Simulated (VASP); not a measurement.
Input:

```yaml
crystal:
  lattice:
    - [4.07065, 0.00000, 0.00000]
    - [-2.03532, 3.52529, 0.00000]
    - [0.00000, 0.00000, 31.88020]
  atoms:
    - { symbol: Ge, position: [0.00000, 0.00000, 0.30339] }
    - { symbol: Ge, position: [0.33333, 0.66667, 0.27905] }
    - { symbol: Ge, position: [0.66667, 0.33333, 0.40859] }
    - { symbol: Ge, position: [0.00000, 0.00000, 0.38277] }
    - { symbol: Ge, position: [0.33333, 0.66667, 0.51302] }
    - { symbol: Ge, position: [0.66667, 0.33333, 0.48698] }
    - { symbol: Ge, position: [0.00000, 0.00000, 0.61723] }
    - { symbol: Ge, position: [0.33333, 0.66667, 0.59141] }
    - { symbol: Ge, position: [0.66667, 0.33333, 0.72095] }
    - { symbol: Ge, position: [0.00000, 0.00000, 0.69661] }
```

Computed with PBE GGA, VASP's PBE PAW potentials (set 64) (plane waves; VASP). Run with PREC = Normal, 400 eV cut-off, 8×8×1 Γ-centred mesh, first-order Methfessel-Paxton smearing of 0.10 eV, potentials Ge_d.

Predict the energy per atom (σ→0), band gap (on the k-mesh) with the smallest direct gap where there is one.

```yaml
band gap (on the k-mesh): none (metal, semimetal or under 0.01 eV)
energy per atom (σ→0): -4.320 eV/atom
```

The absolute energy has meaning only against runs of the same code, potentials and settings.

The cell is a thin slab with vacuum, built from Ge (diamond): (111) face.
